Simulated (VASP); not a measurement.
# Mo3Pt (Pm-3m) in VASP: further runs

Mo3Pt is run at these levels: PBEsol; tasks: relaxation of cell and atoms, single point.

Program: VASP 6.6.1. These are calculated values, not measurements. Logs are shortened: lines on timing, memory, paths and dates and some standing lists are left out, and cuts for length are marked.

### Step 1. The cell of the first run

The structure is cubic, space group Pm-3m (No. 221). Conventional cell: a = 4.776 Å, b = 4.776 Å, c = 4.776 Å, α = 90.00°, β = 90.00°, γ = 90.00°. Within 3.2 Å of Pt (site symmetry m-3m) lie 6 Mo at 2.39 Å. Within 3.2 Å of Mo (site symmetry 4/mmm) lie 2 Pt at 2.39 Å.

### Step 2. Relaxation of cell and atoms, PBEsol

INCAR

```
  PREC = Accurate
  ENCUT = 500
  EDIFF = 1E-7
  ISMEAR = 1
  SIGMA = 0.05
  LREAL = F
  LASPH = T
  NELM = 120
  ALGO = Normal
  ISIF = 3
  LWAVE = F
  LCHARG = F
  GGA = PS
  IBRION = 2
  NSW = 80
  EDIFFG = -0.03
  GGA_COMPAT = F
  NELMIN = 4
```

KPOINTS

```
Automatic mesh
0
Gamma
  5 5 5
```

POSCAR

```
Mo3Pt
1.0
    4.7764895462      0.0000000000      0.0000000000
    0.0000000000      4.7764895462      0.0000000000
    0.0000000000      0.0000000000      4.7764895462
Pt Mo
1 3
Direct
    0.0000000000      0.0000000000      0.0000000000
    0.5000000000      0.0000000000      0.0000000000
    0.0000000000      0.0000000000      0.5000000000
    0.0000000000      0.5000000000      0.0000000000
```

Potentials or basis: VASP PAW PBE potentials, release 64 (Pt, Mo_sv).

On the command line:

```sh
> cat potpaw_PBE.64/Pt/POTCAR potpaw_PBE.64/Mo_sv/POTCAR > POTCAR
> mpirun -np 1 vasp_std > vasp.out
```

OUTCAR:

```text
PREC = Accurate
   ENCUT = 500
   EDIFF = 1E-7
   ISMEAR = 1
   LREAL = F
   LASPH = T
   NELM = 120
   ISIF = 3
   GGA = PS
   IBRION = 2
   NSW = 80
   EDIFFG = -0.03
   NELMIN = 4

 ion  position               nearest neighbor table
   1  0.000  0.000  0.000-   2 2.39   3 2.39   4 2.39   3 2.39   4 2.39   2 2.39
   2  0.500  0.000  0.000-   1 2.39   1 2.39   4 3.38   3 3.38   4 3.38   3 3.38   3 3.38   4 3.38
                             3 3.38   4 3.38
   3  0.000  0.000  0.500-   1 2.39   1 2.39   4 3.38   2 3.38   2 3.38   4 3.38   4 3.38   4 3.38
                             2 3.38   2 3.38
   4  0.000  0.500  0.000-   1 2.39   1 2.39   3 3.38   3 3.38   2 3.38   2 3.38   3 3.38   3 3.38
                             2 3.38   2 3.38

  LATTYP: Found a simple cubic cell.
 ALAT       =     4.7764895462

  Lattice vectors:

 A1 = (   4.7764895462,   0.0000000000,   0.0000000000)
 A2 = (   0.0000000000,   4.7764895462,   0.0000000000)
 A3 = (   0.0000000000,   0.0000000000,   4.7764895462)

Analysis of symmetry for initial positions (statically):
=====================================================================
 Subroutine PRICEL returns:
 Original cell was already a primitive cell.

 Routine SETGRP: Setting up the symmetry group for a
 simple cubic supercell.

 Subroutine GETGRP returns: Found 48 space group operations
 (whereof 48 operations were pure point group operations)
 out of a pool of 48 trial point group operations.

The static configuration has the point symmetry O_h .

Analysis of symmetry for dynamics (positions and initial velocities):
=====================================================================
 Subroutine PRICEL returns:
 Original cell was already a primitive cell.

 Routine SETGRP: Setting up the symmetry group for a
 simple cubic supercell.

 Subroutine GETGRP returns: Found 48 space group operations
 (whereof 48 operations were pure point group operations)
 out of a pool of 48 trial point group operations.

The dynamic configuration has the point symmetry O_h .

 Subroutine INISYM returns: Found 48 space group operations
 (whereof 48 operations are pure point group operations),
 and found     1 'primitive' translations

----------------------------------------------------------------------------------------

                                     Primitive cell

  volume of cell :     108.9749

  direct lattice vectors                    reciprocal lattice vectors
     4.776489546  0.000000000  0.000000000     0.209358775  0.000000000  0.000000000
     0.000000000  4.776489546  0.000000000     0.000000000  0.209358775  0.000000000
     0.000000000  0.000000000  4.776489546     0.000000000  0.000000000  0.209358775

  length of vectors
     4.776489546  4.776489546  4.776489546     0.209358775  0.209358775  0.209358775

  position of ions in fractional coordinates (direct lattice)
     0.000000000  0.000000000  0.000000000
     0.500000000  0.000000000  0.000000000
     0.000000000  0.000000000  0.500000000
     0.000000000  0.500000000  0.000000000

  ion indices of the primitive-cell ions
   primitive index   ion index
                 1           1
                 2           2
                 3           3
                 4           4

----------------------------------------------------------------------------------------

 KPOINTS: Automatic mesh

Automatic generation of k-mesh.
 Grid dimensions read from file:
 generate k-points for:    5    5    5

 Generating k-lattice:

  Cartesian coordinates                     Fractional coordinates (reciprocal lattice)
     0.041871755  0.000000000  0.000000000     0.200000000  0.000000000  0.000000000
     0.000000000  0.041871755  0.000000000     0.000000000  0.200000000  0.000000000
     0.000000000  0.000000000  0.041871755     0.000000000  0.000000000  0.200000000

  Length of vectors
     0.041871755  0.041871755  0.041871755

  Shift w.r.t. Gamma in fractional coordinates (k-lattice)
     0.000000000  0.000000000  0.000000000

 Subroutine IBZKPT returns following result:
 ===========================================

 Found     10 irreducible k-points:

 Following reciprocal coordinates:
            Coordinates               Weight
  0.000000  0.000000  0.000000      1.000000
  0.200000  0.000000  0.000000      6.000000
  0.400000  0.000000  0.000000      6.000000
  0.200000  0.200000  0.000000     12.000000
  0.400000  0.200000  0.000000     24.000000
  0.400000  0.400000  0.000000     12.000000
  0.200000  0.200000  0.200000      8.000000
  0.400000  0.200000  0.200000     24.000000
  0.400000  0.400000  0.200000     24.000000
  0.400000  0.400000  0.400000      8.000000
   k-points           NKPTS =     10   k-points in BZ     NKDIM =     10   number of bands    NBANDS=     31
   number of dos      NEDOS =    301   number of ions     NIONS =      4
   total plane-waves  NPLWV =  46656
   dimension x,y,z NGX =    36 NGY =   36 NGZ =   36
   dimension x,y,z NGXF=    72 NGYF=   72 NGZF=   72
   ions per type =               1   3
   NGX,Y,Z   is equivalent  to a cutoff of  12.53, 12.53, 12.53 a.u.
   NGXF,Y,Z  is equivalent  to a cutoff of  25.06, 25.06, 25.06 a.u.
 SYSTEM =  unknown system
   PREC   = accura    normal or accurate (medium, high low for compatibility)
   ISTART =      0    job   : 0-new  1-cont  2-samecut
   ICHARG =      2    charge: 1-file 2-atom 10-const
   ISPIN  =      1    spin polarized calculation?
   LNONCOLLINEAR =      F non collinear calculations
   LSORBIT =      F    spin-orbit coupling
   LASPH  =      T    aspherical Exc in radial PAW
   ENCUT  =  500.0 eV  36.75 Ry    6.06 a.u.   8.71  8.71  8.71*2*pi/ulx,y,z
   NELM   =    120;   NELMIN=  4; NELMDL= -5     # of ELM steps
   EDIFF  = 0.1E-06   stopping-criterion for ELM
   LREAL  =      F    real-space projection
   EDIFFG = -.3E-01   stopping-criterion for IOM
   NSW    =     80    number of steps for IOM
   IBRION =      2    ionic relax: 0-MD 1-quasi-New 2-CG
   NFREE  =      1    steps in history (QN), initial steepest desc. (CG)
   ISIF   =      3    stress and relaxation
   ISYM   =      2    0-nonsym 1-usesym 2-fastsym
   POTIM  = 0.5000    time-step for ionic-motion
   TEBEG  =    0.0;   TEEND  =   0.0 temperature during run
   PSTRESS=    0.0 pullay stress
   NELECT =      52.0000    total number of electrons
   NUPDOWN=      -1.0000    fix difference up-down
   EMIN   =  10.00;   EMAX   =-10.00  energy-range for DOS
   EFERMI =   0.00;   METHOD = LEGACY
   ISMEAR =     1;   SIGMA  =   0.05  broadening in eV -4-tet -1-fermi 0-gaus
   EFERMI_NEDOS =   21; number of points for ismear=-14 and -15
   IALGO  =     38    algorithm
   IMIX   =      4    mixing-type and parameters
     AMIX     =   0.40;   BMIX     =  1.00
     AMIX_MAG =   1.60;   BMIX_MAG =  1.00
  volume/ion in A,a.u.               =      27.24       183.85
  Fermi-wavevector in a.u.,A,eV,Ry     =   1.279284  2.417497 22.266868  1.636569
  Thomas-Fermi vector in A             =   2.411779
   LORBIT       =      0    0 simple, 1 ext, 2 COOP (PROOUT), +10 PAW based schemes
   GGA     = PS    functional components
   LHFCALC =     F    Hartree Fock is set to
   AEXX    =    0.0000 exact exchange contribution
   IVDW    =     0    specifies the selected vdW correction
   LEPSILON=     F    determine dielectric tensor
   LRPA    =     F    only Hartree local field effects (RPA)
 conjugate gradient relaxation of ions
 non-spin polarized calculation
 Methfessel and Paxton  Order N= 1 SIGMA  =   0.05
  energy-cutoff  :      500.00
  volume of cell :      108.97
 maximum number of plane-waves:      2789
 NGX is ok and might be reduce to    36
   NGX = 17   NGY = 17   NGZ = 17

 number of electron      52.0000023 magnetization

 Free energy of the ion-electron system (eV)
  ---------------------------------------------------
  ext. energy  EPLUGINS =         0.00000000
  ---------------------------------------------------
  free energy    TOTEN  =       -30.78092526 eV

  energy without entropy =      -30.77873575  energy(sigma->0) =      -30.78019542

 E-fermi :   5.1864     XC(G=0): -10.0480

 val. band max:        5.1739115889   @ k =   0.4000   0.0000   0.0000
 cond. band min:       5.2089129075   @ k =   0.4000   0.2000   0.2000
 fundamental gap:      0.0350013186
 Fermi energy:         5.1863983276

 k-point     1 :       0.0000    0.0000    0.0000
  band No.  band energies     occupation
      1     -56.0053      2.00000
      2     -55.9839      2.00000
      3     -55.9839      2.00000
      4     -30.2523      2.00000
      5     -30.2523      2.00000
      6     -30.2523      2.00000
[... 23 lines left out ...]
     30       6.5750      0.00000
     31       6.6868      0.00000

 k-point     2 :       0.2000    0.0000    0.0000
  band No.  band energies     occupation
      1     -56.0028      2.00000
      2     -55.9839      2.00000
      3     -55.9838      2.00000
      4     -30.2767      2.00000
      5     -30.2489      2.00000
      6     -30.2489      2.00000
[... 23 lines left out ...]
     30       6.4157      0.00000
     31       6.4291      0.00000

 k-point     3 :       0.4000    0.0000    0.0000
  band No.  band energies     occupation
      1     -55.9988      2.00000
      2     -55.9839      2.00000
      3     -55.9837      2.00000
      4     -30.3186      2.00000
      5     -30.2431      2.00000
      6     -30.2431      2.00000
[... 23 lines left out ...]
     30       6.3449      0.00000
     31       6.3709      0.00000

 k-point     4 :       0.2000    0.2000    0.0000
  band No.  band energies     occupation
      1     -56.0003      2.00000
      2     -55.9838      2.00000
      3     -55.9838      2.00000
      4     -30.2942      2.00000
      5     -30.2549      2.00000
      6     -30.2455      2.00000
[... 23 lines left out ...]
     30       6.3953      0.00000
     31       6.4275      0.00000

 k-point     5 :       0.4000    0.2000    0.0000
  band No.  band energies     occupation
      1     -55.9963      2.00000
      2     -55.9838      2.00000
      3     -55.9837      2.00000
      4     -30.3344      2.00000
      5     -30.2549      2.00000
      6     -30.2396      2.00000
[... 23 lines left out ...]
     30       5.8115     -0.00000
     31       6.3589      0.00000

 k-point     6 :       0.4000    0.4000    0.0000
  band No.  band energies     occupation
      1     -55.9923      2.00000
      2     -55.9837      2.00000
      3     -55.9837      2.00000
      4     -30.3697      2.00000
      5     -30.2656      2.00000
      6     -30.2338      2.00000
[... 23 lines left out ...]
     30       5.8512     -0.00000
     31       6.3372      0.00000

 k-point     7 :       0.2000    0.2000    0.2000
  band No.  band energies     occupation
      1     -55.9978      2.00000
      2     -55.9838      2.00000
      3     -55.9838      2.00000
      4     -30.3120      2.00000
      5     -30.2527      2.00000
      6     -30.2527      2.00000
[... 23 lines left out ...]
     30       6.0293     -0.00000
     31       6.5716      0.00000

 k-point     8 :       0.4000    0.2000    0.2000
  band No.  band energies     occupation
      1     -55.9938      2.00000
      2     -55.9838      2.00000
      3     -55.9837      2.00000
      4     -30.3511      2.00000
      5     -30.2559      2.00000
      6     -30.2490      2.00000
[... 23 lines left out ...]
     30       6.0418     -0.00000
     31       6.0691     -0.00000

 k-point     9 :       0.4000    0.4000    0.2000
  band No.  band energies     occupation
      1     -55.9898      2.00000
      2     -55.9837      2.00000
      3     -55.9837      2.00000
      4     -30.3865      2.00000
      5     -30.2653      2.00000
      6     -30.2483      2.00000
[... 23 lines left out ...]
     30       5.9502     -0.00000
     31       6.0062     -0.00000

 k-point    10 :       0.4000    0.4000    0.4000
  band No.  band energies     occupation
      1     -55.9857      2.00000
      2     -55.9837      2.00000
      3     -55.9837      2.00000
      4     -30.4207      2.00000
      5     -30.2648      2.00000
      6     -30.2648      2.00000
[... 23 lines left out ...]
     30       5.7740     -0.00000
     31       6.1903      0.00000

------------------------ aborting loop because EDIFF is reached ----------------------------------------

  FORCE on cell =-STRESS in cart. coord.  units (eV):
  Direction    XX          YY          ZZ          XY          YZ          ZX
  --------------------------------------------------------------------------------------
  -------------------------------------------------------------------------------------
  Total        0.0525343      0.0525343      0.0525343      0.0000000      0.0000000     -0.0000000
  in kB        0.7723730      0.7723730      0.7723730      0.0000000      0.0000000     -0.0000000
  external PRESSURE =       0.7723730 kB  Pullay stress =       0.0000000 kB

 VOLUME and BASIS-vectors are now :
 -----------------------------------------------------------------------------
  energy-cutoff  :      500.00
  volume of cell :      108.97
      direct lattice vectors                 reciprocal lattice vectors
     4.776489546  0.000000000  0.000000000     0.209358775  0.000000000  0.000000000
     0.000000000  4.776489546  0.000000000     0.000000000  0.209358775  0.000000000
     0.000000000  0.000000000  4.776489546     0.000000000  0.000000000  0.209358775

 POSITION                                       TOTAL-FORCE (eV/Angst)
 -----------------------------------------------------------------------------------
      0.00000      0.00000      0.00000         0.000000      0.000000      0.000000
      2.38824      0.00000      0.00000         0.000000      0.000000      0.000000
      0.00000      0.00000      2.38824         0.000000      0.000000      0.000000
      0.00000      2.38824      0.00000         0.000000      0.000000      0.000000
 -----------------------------------------------------------------------------------
    total drift:                                0.000000      0.000000     -0.000000

  FREE ENERGIE OF THE ION-ELECTRON SYSTEM (eV)
  ---------------------------------------------------
  free  energy   TOTEN  =       -30.7809252555 eV

  energy  without entropy=      -30.7787357547  energy(sigma->0) =      -30.78019542

 reached required accuracy - stopping structural energy minimisation
```

Run time: 44 s. Hardware: 1 thread of Intel Xeon 8259CL, shared host; peak memory 0.21 GiB.

Results:

```yaml
Free_energy: -30.7809 eV
Pressure_after_relaxing: 0.1 GPa
Band_gap_on_the_k_mesh: zero (band 26 reaches 6.38 eV, above the bottom of band 27 at 4.95 eV)
```

Final structure:
```
CELL_PARAMETERS angstrom
4.77649 0.00000 0.00000
0.00000 4.77649 0.00000
0.00000 0.00000 4.77649
ATOMIC_POSITIONS crystal
Pt 0.00000 0.00000 0.00000
Mo 0.50000 0.00000 0.00000
Mo 0.00000 0.00000 0.50000
Mo 0.00000 0.50000 0.00000
```

Caveat: the relaxation stopped at its first step, so nothing moved; the PAW data sets were made with another functional, which shifts forces and pressure a little; spin-orbit coupling is left out, which moves the levels of the heavy elements.

[end of part 1 of 2]
